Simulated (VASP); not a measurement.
# Si (P6_3/mmc) in VASP: notebook, part 2 of 3

VASP 6.6.1. The steps go on from the part before.

### 3 Single point, PBE (epitaxial_xy strain +1.0%)

File INCAR:

```
SYSTEM = Si
PREC = Accurate
ENCUT = 520
EDIFF = 1E-6
ISMEAR = 0
SIGMA = 0.01
LREAL = .False.
LASPH = .True.
NELM = 80
ALGO = Normal
ISIF = 2
LWAVE = .False.
LCHARG = .False.
GGA = PE
NBANDS = 16
```

File KPOINTS:

```
regular mesh
0
Gamma
  6 6 2
  0 0 0
```

File POSCAR:

```
Si
1.0
    3.8704508546      0.0000000000      0.0000000000
   -1.9352254273      3.3519087641      0.0000000000
    0.0000000000      0.0000000000      6.3234054072
Si
4
Direct
    0.3333333333      0.6666666667     -0.0002296918
    0.6666666667      0.3333333333      0.4997703082
    0.3333333333      0.6666666667      0.3752296918
    0.6666666667      0.3333333333      0.8752296918
```

Potentials or basis: VASP PAW PBE potentials, release 64 (Si).

On the command line:

```console
> cat potpaw_PBE.64/Si/POTCAR > POTCAR
> mpirun -np 1 vasp_std > vasp.out
```

OUTCAR:

```text
SYSTEM = Si
   PREC = Accurate
   ENCUT = 520
   EDIFF = 1E-6
   ISMEAR = 0
   LREAL = .False.
   LASPH = .True.
   NELM = 80
   ISIF = 2
   GGA = PE

 ion  position               nearest neighbor table
   1  0.333  0.667  1.000-   4 2.37   4 2.37   4 2.37   3 2.37
   2  0.667  0.333  0.500-   3 2.37   3 2.37   3 2.37   4 2.37
   3  0.333  0.667  0.375-   2 2.37   2 2.37   2 2.37   1 2.37
   4  0.667  0.333  0.875-   1 2.37   1 2.37   1 2.37   2 2.37

  LATTYP: Found a hexagonal cell.
 ALAT       =     3.8704508546
 C/A-ratio  =     1.6337645522

  Lattice vectors:

 A1 = (   3.8704508546,   0.0000000000,   0.0000000000)
 A2 = (  -1.9352254273,   3.3519087641,   0.0000000000)
 A3 = (   0.0000000000,   0.0000000000,   6.3234054072)

Analysis of symmetry for initial positions (statically):
=====================================================================
 Subroutine PRICEL returns:
 Original cell was already a primitive cell.

 Routine SETGRP: Setting up the symmetry group for a
 hexagonal supercell.

 Subroutine GETGRP returns: Found 24 space group operations
 (whereof  6 operations were pure point group operations)
 out of a pool of 24 trial point group operations.

The static configuration has the point symmetry C_3v.
 The point group associated with its full space group is D_6h.

Analysis of symmetry for dynamics (positions and initial velocities):
=====================================================================
 Subroutine PRICEL returns:
 Original cell was already a primitive cell.

 Routine SETGRP: Setting up the symmetry group for a
 hexagonal supercell.

 Subroutine GETGRP returns: Found 24 space group operations
 (whereof  6 operations were pure point group operations)
 out of a pool of 24 trial point group operations.

The dynamic configuration has the point symmetry C_3v.
 The point group associated with its full space group is D_6h.

 Subroutine INISYM returns: Found 24 space group operations
[... 112 lines left out ...]
  Fermi-wavevector in a.u.,A,eV,Ry     =   0.949394  1.794095 12.263602  0.901349
  Thomas-Fermi vector in A             =   2.077673
   LORBIT       =      0    0 simple, 1 ext, 2 COOP (PROOUT), +10 PAW based schemes
   GGA     = PE    functional components
   LHFCALC =     F    Hartree Fock is set to
   AEXX    =    0.0000 exact exchange contribution
   IVDW    =     0    specifies the selected vdW correction
   LEPSILON=     F    determine dielectric tensor
   LRPA    =     F    only Hartree local field effects (RPA)
 non-spin polarized calculation
 Gauss-broadening in eV      SIGMA  =   0.01
  energy-cutoff  :      520.00
  volume of cell :       82.04
 maximum number of plane-waves:      2232
 NGX is ok and might be reduce to    30
   NGX = 15   NGY = 15   NGZ = 23

 number of electron      16.0000000 magnetization

 Free energy of the ion-electron system (eV)
  ---------------------------------------------------
  ext. energy  EPLUGINS =         0.00000000
  ---------------------------------------------------
  free energy    TOTEN  =       -21.64608224 eV

  energy without entropy =      -21.64608224  energy(sigma->0) =      -21.64608224

 E-fermi :   5.8818     XC(G=0):  -9.3075

 val. band max:        5.8127260110   @ k =   0.0000   0.0000   0.0000
 cond. band min:       6.2324377478   @ k =   0.5000   0.0000   0.0000
 fundamental gap:      0.4197117367
 Fermi energy:         5.8818048015

 k-point     1 :       0.0000    0.0000    0.0000
  band No.  band energies     occupation
      1      -6.2212      2.00000
      2      -3.9214      2.00000
      3      -1.2669      2.00000
      4       4.2769      2.00000
      5       4.2769      2.00000
      6       5.5543      2.00000
[... 243 lines left out ...]
      3      -1.5173      2.00000
      4      -1.5173      2.00000
      5       1.4600      2.00000
      6       1.4600      2.00000
[... 8 lines left out ...]
     15      12.0677      0.00000
     16      12.0677      0.00000

------------------------ aborting loop because EDIFF is reached ----------------------------------------

  FORCE on cell =-STRESS in cart. coord.  units (eV):
  Direction    XX          YY          ZZ          XY          YZ          ZX
  --------------------------------------------------------------------------------------
  -------------------------------------------------------------------------------------
  Total       -0.4586194     -0.4586194      0.5204513     -0.0000000      0.0000000     -0.0000000
  in kB       -8.9569112     -8.9569112     10.1644975     -0.0000000      0.0000000     -0.0000000
  external PRESSURE =      -2.5831083 kB  Pullay stress =       0.0000000 kB

 VOLUME and BASIS-vectors are now :
 -----------------------------------------------------------------------------
  energy-cutoff  :      520.00
  volume of cell :       82.04
      direct lattice vectors                 reciprocal lattice vectors
     3.870450855  0.000000000  0.000000000     0.258367833  0.149168738  0.000000000
    -1.935225427  3.351908764  0.000000000     0.000000000  0.298337476  0.000000000
     0.000000000  0.000000000  6.323405407     0.000000000  0.000000000  0.158142636

 POSITION                                       TOTAL-FORCE (eV/Angst)
 -----------------------------------------------------------------------------------
     -0.00000      2.23461      6.32195        -0.000000      0.000000     -0.053521
      1.93523      1.11730      3.16025        -0.000000     -0.000000     -0.053521
     -0.00000      2.23461      2.37273        -0.000000      0.000000      0.053521
      1.93523      1.11730      5.53443         0.000000     -0.000000      0.053521
 -----------------------------------------------------------------------------------
    total drift:                               -0.000000      0.000000     -0.000000

  FREE ENERGIE OF THE ION-ELECTRON SYSTEM (eV)
  ---------------------------------------------------
  free  energy   TOTEN  =       -21.6460822408 eV

  energy  without entropy=      -21.6460822408  energy(sigma->0) =      -21.64608224
```

stdout:

```text
POSCAR found type information on POSCAR Si
 POSCAR found :  1 types and       4 ions
 scaLAPACK will be used
 LDA part: xc-table for (Slater+PW92), standard interpolation
 POSCAR, INCAR and KPOINTS ok, starting setup
 FFT: planning ... GRIDC
 FFT: planning ... GRID_SOFT
 FFT: planning ... GRID
 WAVECAR not read
 entering main loop
```

Run time: 24 s. Hardware: 1 thread of Intel Xeon Platinum 8259CL at 2.50GHz (Skylake/Cascade Lake), shared host; peak memory 0.18 GiB.

What came out:

| Item | Value |
| --- | --- |
| Free energy | -21.6461 eV |
| Pressure | -0.3 GPa |
| Largest force | 0.054 eV/Å |
| Band gap on the k mesh | 0.42 eV, indirect (least direct gap 0.86 eV) |

Forces on the atoms (eV/Å):
```
Si   0.000  0.000 -0.054
Si   0.000  0.000 -0.054
Si   0.000  0.000  0.054
Si   0.000  0.000  0.054
```

Stress tensor (GPa, compression positive):
```
-0.90  0.00  0.00
 0.00 -0.90  0.00
 0.00  0.00  1.02
```

Caveat: the k mesh is coarse (spacing up to 0.50 Å⁻¹), so the values aren't converged. A k mesh can miss the band edges.

(Part 2 of 3 ends here.)
